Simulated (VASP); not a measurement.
Calculation: PBE GGA with spin-orbit coupling, VASP's PBE PAW potentials (set 64) (plane waves; VASP).

A VASP calculation is set up with these files.

**POSCAR**
```
Be5Au
4.3215250
  0.0000000000   0.7071068512   0.7071068512
  0.7071068512   0.0000000000   0.7071068512
  0.7071068512   0.7071068512   0.0000000000
Be Au
5 1
direct
  0.2500000000   0.2500000000   0.2500000000
  0.6247043923   0.6247043923   0.6247043923
  0.1258868233   0.6247043923   0.6247043923
  0.6247043923   0.1258868233   0.6247043923
  0.6247043923   0.6247043923   0.1258868233
  1.0000000000   1.0000000000   0.0000000000
```

### INCAR
```
ALGO  =  Normal
EDIFF  =  1E-6
ENCUT  =  400
GGA  =  PE
GGA_COMPAT  =  F
ISMEAR  =  0
LASPH  =  T
LCHARG  =  F
LMAXMIX  =  6
LREAL  =  F
LSORBIT  =  T
LWAVE  =  F
MAGMOM  =  0 0 0 0 0 0 0 0 0 0 0 0 0 0 0 0 0 0
NELM  =  100
PREC  =  Accurate
SIGMA  =  0.05
SYSTEM  =  Be5Au
```

KPOINTS:
```
Automatic
0
G
  8 8 8
```

### KPOINTS_OPT
```
k-points along high-symmetry lines
8
Line-mode
Reciprocal
  0.000000   0.000000   0.000000 ! GAMMA
 -0.500000  -0.500000   0.000000 ! X

 -0.500000  -0.500000   0.000000 ! X
 -0.375000  -0.375000   0.250000 ! U

 -0.375000   0.000000   0.375000 ! K
  0.000000   0.000000   0.000000 ! GAMMA

  0.000000   0.000000   0.000000 ! GAMMA
  0.000000   0.000000   0.500000 ! L

  0.000000   0.000000   0.500000 ! L
 -0.500000  -0.250000   0.250000 ! W

 -0.500000  -0.250000   0.250000 ! W
 -0.500000  -0.500000   0.000000 ! X
```

POTCAR, in this order: Be Au (PBE.64 set). Program: vasp_ncl.

Output

File OUTCAR:
```
 ion  position               nearest neighbor table
   1  0.250  0.250  0.250-   6 2.65   6 2.65   6 2.65   6 2.65
   2  0.625  0.625  0.625-   3 2.16   4 2.16   5 2.16   3 2.17   4 2.17   5 2.17   6 2.53   6 2.53
                             6 2.53
   3  0.126  0.625  0.625-   2 2.16   4 2.16   5 2.16   4 2.17   5 2.17   2 2.17   6 2.53   6 2.53
                             6 2.53
   4  0.625  0.126  0.625-   2 2.16   3 2.16   5 2.16   3 2.17   5 2.17   2 2.17   6 2.53   6 2.53
                             6 2.53
   5  0.625  0.625  0.126-   2 2.16   3 2.16   4 2.16   4 2.17   3 2.17   2 2.17   6 2.53   6 2.53
                             6 2.53
   6  0.000  0.000  0.000-   3 2.53   4 2.53   5 2.53   2 2.53   2 2.53   2 2.53   5 2.53   3 2.53
                             4 2.53   4 2.53   3 2.53   5 2.53   1 2.65   1 2.65   1 2.65   1 2.65
  LATTYP: Found a face centered cubic cell.
 ALAT       =     6.1115598706
 Subroutine PRICEL returns:
 Original cell was already a primitive cell.
 Subroutine GETGRP returns: Found 24 space group operations
The static configuration has the point symmetry T_d .
The dynamic configuration has the point symmetry T_d .
The overall configuration has the point symmetry T_d .
 Subroutine INISYM returns: Found 24 space group operations
 Subroutine IBZKPT returns following result:
 Found     43 irreducible k-points:

 Following reciprocal coordinates:
            Coordinates               Weight
  0.000000  0.000000  0.000000      1.000000
  0.125000  0.000000  0.000000      4.000000
 -0.125000  0.000000  0.000000      4.000000
  0.250000  0.000000  0.000000      4.000000
 -0.250000  0.000000  0.000000      4.000000
  0.375000  0.000000  0.000000      4.000000
 -0.375000  0.000000  0.000000      4.000000
  0.500000  0.000000  0.000000      4.000000
  0.125000  0.125000  0.000000      6.000000
  0.250000  0.125000  0.000000     12.000000
 -0.250000 -0.125000  0.000000     12.000000
  0.375000  0.125000  0.000000     12.000000
 -0.375000 -0.125000  0.000000     12.000000
  0.500000  0.125000  0.000000     12.000000
  0.500000 -0.125000  0.000000     12.000000
 -0.375000  0.125000  0.000000     12.000000
  0.375000 -0.125000  0.000000     12.000000
 -0.250000  0.125000  0.000000     12.000000
  0.250000 -0.125000  0.000000     12.000000
 -0.125000  0.125000  0.000000     12.000000
  0.250000  0.250000  0.000000      6.000000
  0.375000  0.250000  0.000000     12.000000
 -0.375000 -0.250000  0.000000     12.000000
  0.500000  0.250000  0.000000     12.000000
  0.500000 -0.250000  0.000000     12.000000
 -0.375000  0.250000  0.000000     12.000000
  0.375000 -0.250000  0.000000     12.000000
 -0.250000  0.250000  0.000000     12.000000
  0.375000  0.375000  0.000000      6.000000
  0.500000  0.375000  0.000000     12.000000
  0.500000 -0.375000  0.000000     12.000000
 -0.375000  0.375000  0.000000     12.000000
  0.500000  0.500000  0.000000      3.000000
  0.375000  0.250000  0.125000     24.000000
  0.500000  0.250000  0.125000     24.000000
  0.500000 -0.250000 -0.125000     24.000000
 -0.375000  0.250000  0.125000     24.000000
  0.500000  0.375000  0.125000     24.000000
 -0.375000  0.375000  0.125000     24.000000
  0.375000 -0.375000 -0.125000     24.000000
   k-points           NKPTS =     43   k-points in BZ     NKDIM =     43   number of bands    NBANDS=     28
   number of dos      NEDOS =    301   number of ions     NIONS =      6
   total plane-waves  NPLWV =  21952
   dimension x,y,z NGX =    28 NGY =   28 NGZ =   28
   dimension x,y,z NGXF=    56 NGYF=   56 NGZF=   56
   ions per type =               5   1
   PREC   = accura    normal or accurate (medium, high low for compatibility)
   ISTART =      0    job   : 0-new  1-cont  2-samecut
   ICHARG =      2    charge: 1-file 2-atom 10-const
...
```

### OSZICAR
```
       N       E                     dE             d eps       ncg     rms          rms(c)
DAV:   1     0.593789648531E+02    0.59379E+02   -0.79253E+03  2424   0.108E+03
DAV:   2    -0.240685171878E+02   -0.83447E+02   -0.80432E+02  2828   0.227E+02
DAV:   3    -0.279922594976E+02   -0.39237E+01   -0.38307E+01  3200   0.522E+01
DAV:   4    -0.280490788705E+02   -0.56819E-01   -0.56634E-01  3044   0.617E+00
DAV:   5    -0.280499226038E+02   -0.84373E-03   -0.84304E-03  3136   0.763E-01    0.160E+01
DAV:   6    -0.235768918000E+02    0.44730E+01   -0.42133E+01  2616   0.664E+01    0.156E+01
DAV:   7    -0.229910202193E+02    0.58587E+00   -0.45068E+00  2696   0.242E+01    0.474E+00
DAV:   8    -0.229473577491E+02    0.43662E-01   -0.38931E-01  2768   0.574E+00    0.233E+00
DAV:   9    -0.229353757838E+02    0.11982E-01   -0.72867E-03  3156   0.951E-01    0.700E-01
DAV:  10    -0.229294687507E+02    0.59070E-02   -0.89053E-03  2780   0.111E+00    0.149E-01
DAV:  11    -0.229293164972E+02    0.15225E-03   -0.10629E-03  2844   0.254E-01    0.505E-02
DAV:  12    -0.229293105872E+02    0.59100E-05   -0.14942E-05  3128   0.336E-02    0.253E-02
DAV:  13    -0.229293084429E+02    0.21443E-05   -0.22119E-06  2752   0.151E-02    0.135E-02
DAV:  14    -0.229293074763E+02    0.96661E-06   -0.47720E-06  2760   0.234E-02
   1 F= -.22929307E+02 E0= -.22928503E+02  d E =-.160898E-02  mag=    -0.0000    -0.0000    -0.0000
       N       E                     dE             ncg
       N       E                     dE             ncg
```

OUTCAR:
```
------------------------ aborting loop because EDIFF is reached ----------------------------------------
  FORCE on cell =-STRESS in cart. coord.  units (eV):
  Direction    XX          YY          ZZ          XY          YZ          ZX
  --------------------------------------------------------------------------------------
  Total       -0.1200499     -0.1200499     -0.1200499     -0.0000000      0.0000000      0.0000000
  in kB       -3.3703577     -3.3703577     -3.3703577     -0.0000000      0.0000000      0.0000000
  external PRESSURE =      -3.3703577 kB  Pullay stress =       0.0000000 kB
  volume of cell :       57.07
      direct lattice vectors                 reciprocal lattice vectors
     0.000000000  3.055779935  3.055779935    -0.163624348  0.163624348  0.163624348
     3.055779935  0.000000000  3.055779935     0.163624348 -0.163624348  0.163624348
     3.055779935  3.055779935  0.000000000     0.163624348  0.163624348 -0.163624348
 POSITION                                       TOTAL-FORCE (eV/Angst)
 -----------------------------------------------------------------------------------
      1.52789      1.52789      1.52789         0.000000      0.000000      0.000000
      3.81792      3.81792      3.81792         0.000733      0.000733      0.000733
      3.81792      2.29364      2.29364         0.000733     -0.000733     -0.000733
      2.29364      3.81792      2.29364        -0.000733      0.000733     -0.000733
      2.29364      2.29364      3.81792        -0.000733     -0.000733      0.000733
      0.00000      0.00000      0.00000         0.000000      0.000000      0.000000
 -----------------------------------------------------------------------------------
    total drift:                               -0.000000     -0.000000     -0.000000
  FREE ENERGIE OF THE ION-ELECTRON SYSTEM (eV)
  ---------------------------------------------------
  free  energy   TOTEN  =       -22.9293074763 eV

  energy  without entropy=      -22.9276984981  energy(sigma->0) =      -22.92850299

 Ion:    1  E_soc:      0.0000018

 Ion:    2  E_soc:     -0.0000011

 Ion:    3  E_soc:     -0.0000011

 Ion:    4  E_soc:     -0.0000011

 Ion:    5  E_soc:     -0.0000011

 Ion:    6  E_soc:     -0.6910149
```
(Selected blocks of OUTCAR.)

The compound is Be5Au in the sg216 structure. It was relaxed first.
